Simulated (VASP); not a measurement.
All values below come from PBEsol GGA, VASP's PBE PAW potentials (set 64) (plane waves; VASP).

Input for VASP

**KPOINTS**
```
Automatic mesh
0
Gamma
11 11 6
0 0 0
```

**POSCAR**
```
ZrS2
1.0
  1.6333841773  -2.8291045654   0.0000000000
  1.6333841773   2.8291045654   0.0000000000
  0.0000000000   0.0000000000   5.0961798656
Zr S
1 2
Direct
  0.0000000000   0.0000000000   0.0000000000
  0.3333330000   0.6666670000   0.3042463296
  0.6666670000   0.3333330000   0.6957536704
```

### INCAR
```
LASPH = .True.   # aspherical one-centre terms
PSTRESS = 300   # kbar
EDIFFG = -0.02
SYSTEM = ZrS2
IBRION = 2   # conjugate gradients
GGA = PS   # PBEsol
EDIFF = 1E-6
NELM = 100
ISIF = 3   # ions, shape and volume
PREC = Accurate
ISMEAR = 1   # Methfessel-Paxton
LWAVE = .False.
SIGMA = 0.1   # width (eV)
NSW = 40   # most ionic steps
ENCUT = 500   # plane-wave cut-off (eV)
LREAL = .False.
LMAXMIX = 4   # l cut-off of mixed one-centre charges
LCHARG = .False.
ALGO = Normal   # blocked Davidson
```

POTCAR, in this order: Zr_sv S (PBE.64 set). Program: vasp_std.

The resulting files:

OUTCAR:
```
 ion  position               nearest neighbor table
   1  0.000  0.000  0.000-   2 2.44   3 2.44   3 2.44   2 2.44   3 2.44   2 2.44
   2  0.333  0.667  0.304-   1 2.44   1 2.44   1 2.44   3 2.75   3 2.75   3 2.75
   3  0.667  0.333  0.696-   1 2.44   1 2.44   1 2.44   2 2.75   2 2.75   2 2.75
  LATTYP: Found a hexagonal cell.
 ALAT       =     3.2667685122
 C/A-ratio  =     1.5600064242
 Subroutine PRICEL returns:
 Original cell was already a primitive cell.
 Subroutine GETGRP returns: Found 12 space group operations
The static configuration has the point symmetry D_3d.
The dynamic configuration has the point symmetry D_3d.
 Subroutine INISYM returns: Found 12 space group operations
 Subroutine IBZKPT returns following result:
 Found     84 irreducible k-points:

 Following reciprocal coordinates:
            Coordinates               Weight
  0.000000  0.000000  0.000000      1.000000
  0.090909 -0.000000  0.000000      6.000000
  0.181818 -0.000000  0.000000      6.000000
  0.272727  0.000000  0.000000      6.000000
  0.363636  0.000000  0.000000      6.000000
  0.454545 -0.000000  0.000000      6.000000
  0.090909  0.090909  0.000000      6.000000
  0.181818  0.090909  0.000000     12.000000
  0.272727  0.090909  0.000000     12.000000
  0.363636  0.090909  0.000000     12.000000
  0.454545  0.090909  0.000000      6.000000
  0.181818  0.181818  0.000000      6.000000
  0.272727  0.181818  0.000000     12.000000
  0.363636  0.181818  0.000000     12.000000
  0.272727  0.272727  0.000000      6.000000
  0.363636  0.272727  0.000000      6.000000
  0.000000  0.000000  0.166667      2.000000
  0.090909 -0.000000  0.166667      6.000000
 -0.000000  0.090909  0.166667      6.000000
  0.181818 -0.000000  0.166667      6.000000
 -0.000000  0.181818  0.166667      6.000000
  0.272727  0.000000  0.166667      6.000000
  0.000000  0.272727  0.166667      6.000000
  0.363636  0.000000  0.166667      6.000000
  0.000000  0.363636  0.166667      6.000000
  0.454545 -0.000000  0.166667      6.000000
 -0.000000  0.454545  0.166667      6.000000
  0.090909  0.090909  0.166667     12.000000
  0.181818  0.090909  0.166667     12.000000
 -0.090909  0.272727  0.166667     12.000000
  0.272727  0.090909  0.166667     12.000000
 -0.090909  0.363636  0.166667     12.000000
  0.363636  0.090909  0.166667     12.000000
 -0.090909  0.454545  0.166667     12.000000
  0.454545  0.090909  0.166667     12.000000
  0.181818  0.181818  0.166667     12.000000
  0.272727  0.181818  0.166667     12.000000
 -0.181818  0.454545  0.166667     12.000000
  0.363636  0.181818  0.166667     12.000000
 -0.181818 -0.454545  0.166667     12.000000
   k-points           NKPTS =     84   k-points in BZ     NKDIM =     84   number of bands    NBANDS=     16
   number of dos      NEDOS =    301   number of ions     NIONS =      3
   total plane-waves  NPLWV =  23040
   dimension x,y,z NGX =    24 NGY =   24 NGZ =   40
   dimension x,y,z NGXF=    48 NGYF=   48 NGZF=   80
   ions per type =               1   2
   PREC   = accura    normal or accurate (medium, high low for compatibility)
   ISTART =      0    job   : 0-new  1-cont  2-samecut
   ICHARG =      2    charge: 1-file 2-atom 10-const
   ISPIN  =      1    spin polarized calculation?
   LNONCOLLINEAR =      F non collinear calculations
   LSORBIT =      F    spin-orbit coupling
   INIWAV =      1    electr: 0-lowe 1-rand  2-diag
   ENCUT  =  500.0 eV  36.75 Ry    6.06 a.u.   5.96  5.96  9.29*2*pi/ulx,y,z
   NELM   =    100;   NELMIN=  2; NELMDL= -5     # of ELM steps
   EDIFF  = 0.1E-05   stopping-criterion for ELM
   LREAL  =      F    real-space projection
...
```

OSZICAR:
```
       N       E                     dE             d eps       ncg     rms          rms(c)
DAV:   1     0.169095295870E+03    0.16910E+03   -0.12766E+04  2688   0.141E+03
DAV:   2    -0.139919641358E+02   -0.18309E+03   -0.18082E+03  3488   0.331E+02
DAV:   3    -0.222560147117E+02   -0.82641E+01   -0.81956E+01  4600   0.642E+01
DAV:   4    -0.224124005072E+02   -0.15639E+00   -0.15637E+00  3592   0.821E+00
DAV:   5    -0.224158000256E+02   -0.33995E-02   -0.33995E-02  4408   0.980E-01    0.262E+01
DAV:   6    -0.213760579468E+02    0.10397E+01   -0.38504E+00  3480   0.121E+01    0.129E+01
DAV:   7    -0.212909368500E+02    0.85121E-01   -0.97291E-01  3432   0.550E+00    0.370E+00
DAV:   8    -0.212907934736E+02    0.14338E-03   -0.16511E-01  3552   0.239E+00    0.155E+00
DAV:   9    -0.212874862926E+02    0.33072E-02   -0.16932E-02  3712   0.980E-01    0.528E-01
DAV:  10    -0.212873410280E+02    0.14526E-03   -0.22272E-03  3800   0.362E-01    0.131E-01
DAV:  11    -0.212873512933E+02   -0.10265E-04   -0.11397E-04  3888   0.875E-02    0.164E-02
DAV:  12    -0.212873515639E+02   -0.27060E-06   -0.25145E-05  3784   0.340E-02    0.131E-02
DAV:  13    -0.212873506610E+02    0.90292E-06   -0.41158E-06  2728   0.166E-02
   1 F= -.12468281E+02 E0= -.12468165E+02  d E =-.124683E+02
       N       E                     dE             d eps       ncg     rms          rms(c)
DAV:   1    -0.212849062885E+02    0.24453E-02   -0.11179E-02  2744   0.902E-01    0.864E-02
DAV:   2    -0.212847674744E+02    0.13881E-03   -0.85991E-04  3496   0.174E-01    0.454E-02
DAV:   3    -0.212847428890E+02    0.24585E-04   -0.71885E-05  3376   0.673E-02    0.195E-02
DAV:   4    -0.212847358571E+02    0.70319E-05   -0.18330E-05  4040   0.333E-02    0.113E-02
DAV:   5    -0.212847359638E+02   -0.10666E-06   -0.13080E-06  2064   0.893E-03
   2 F= -.12468349E+02 E0= -.12468244E+02  d E =-.675875E-04
```

**OUTCAR**
```
------------------------ aborting loop because EDIFF is reached ----------------------------------------
  FORCE on cell =-STRESS in cart. coord.  units (eV):
  Direction    XX          YY          ZZ          XY          YZ          ZX
  --------------------------------------------------------------------------------------
  Total        8.7981982      8.7981997      8.8184813      0.0000000     -0.0000000      0.0000000
  in kB      299.3810769    299.3811263    300.0712620      0.0000000     -0.0000000      0.0000000
  external PRESSURE =      -0.3888450 kB  Pullay stress =     300.0000000 kB
  volume of cell :       47.08
      direct lattice vectors                 reciprocal lattice vectors
     1.632342545 -2.827300456 -0.000000000     0.306308257 -0.176847140 -0.000000000
     1.632342545  2.827300456  0.000000000     0.306308257  0.176847140 -0.000000000
     0.000000000 -0.000000000  5.101133849     0.000000000 -0.000000000  0.196034848
 POSITION                                       TOTAL-FORCE (eV/Angst)
 -----------------------------------------------------------------------------------
      0.00000     -0.00000     -0.00000         0.000000     -0.000000      0.000000
      1.63234      0.94244      1.55221         0.000000      0.000000      0.007120
      1.63234     -0.94244      3.54893        -0.000000     -0.000000     -0.007120
 -----------------------------------------------------------------------------------
    total drift:                                0.000000      0.000000      0.000000
  FREE ENERGIE OF THE ION-ELECTRON SYSTEM (eV)
  ---------------------------------------------------
  free  energy   TOTEN  =       -21.2847359638 eV

  energy  without entropy=      -21.2844224211  energy(sigma->0) =      -21.28463145
  enthalpy is  TOTEN    =       -12.4683488644 eV   P V=        8.8163870994

 reached required accuracy - stopping structural energy minimisation
```
(Selected blocks of OUTCAR.)

File CONTCAR:
```
ZrS2
   1.00000000000000
     1.6323425447068733   -2.8273004561101200   -0.0000000000000000
     1.6323425447068733    2.8273004561101200    0.0000000000000000
     0.0000000000000000   -0.0000000000000000    5.1011338486203659
  Zr              S
     1     2
Direct
     0.0000000000000000    0.0000000000000000    0.0000000000000000
     0.3333330000000032    0.6666669999999968    0.3042868853334563
     0.6666669999999968    0.3333330000000032    0.6957131146665437
```

Without a dispersion term in the relaxation, distances and binding between the weakly bound layers, chains or molecules are unreliable, and so is what depends on them.

The compound is ZrS2 in the 1T layered structure. This run relaxes it under an external pressure of 30 GPa. Symmetry was kept, so distortions that lower it aren't found.
